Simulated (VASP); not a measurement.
Energy against volume of K2S (antifluorite). Method: PBE GGA with D4 dispersion, VASP's PBE PAW potentials (set 64) (plane waves; VASP 6.6.1). Numerical set-up: 520 eV cut-off, 5×5×5 Γ-centred mesh, Gaussian smearing of 0.050 eV, potentials K_sv S.

```csv
V (Å³/atom),E (eV/atom)
31.871,-3.22743
32.889,-3.23365
33.906,-3.23556
34.923,-3.23381
```

Question: Fit these four points and predict the energy of the run at 35.940 Å³/atom.

Answer: A cubic in V^(−2/3), the third-order Birch-Murnaghan form, passes through the four points with V0 = 33.90 Å³/atom and B0 = 19 GPa, and gives -3.2289 eV/atom there. The run gave -3.2289 eV/atom, +0.0 meV/atom from the fit; all five points give B0 = 19 GPa.

The compound is K2S in the antifluorite structure. The cell was not relaxed at this level.
